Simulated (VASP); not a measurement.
```
VAs
1.0
    3.53600     0.00000     0.00000
    0.00000     3.53600     0.00000
    0.00000     0.00000     3.53600
V As
1 1
Direct
  0.00000   0.00000   0.00000
  0.50000   0.50000   0.50000
```
Starting moments (μB, in the order of the record's atoms V As): 2.0 0.0.

These are r2SCAN meta-GGA, VASP's PBE PAW potentials (set 64) (plane waves; VASP) values and carry that method's errors. Settings: 400 eV cut-off, 9×9×9 Γ-centred mesh, first-order Methfessel-Paxton smearing of 0.10 eV, potentials V_sv As.

Energy and stress use the plane-wave basis of the starting cell.

**Question.** The ions, cell shape and volume are relaxed. Which structure does the run end with?

**Answer.** 
```
VAs
1.0
    3.05412     0.00000     0.00000
    0.00000     3.05412     0.00000
    0.00000     0.00000     3.05412
V As
1 1
Direct
  0.00000   0.00000   0.00000
  0.50000   0.50000   0.50000
```
Space group Pm-3m (221), at a tolerance of 0.03 Å. The cell ends with 0.00 μB, on the sites 0.00 0.00 μB.

**Question.** How do energy and volume change from the first to the last step?

**Answer.** The energy (σ→0) changes by -524.7 meV/atom and the volume by -35.6 %, in 5 ionic steps.

The structure was generated: VAs was put into the CsCl type type (Pm-3m), which need not be its known phase. This run relaxes it. Symmetry was kept, so distortions that lower it aren't found.
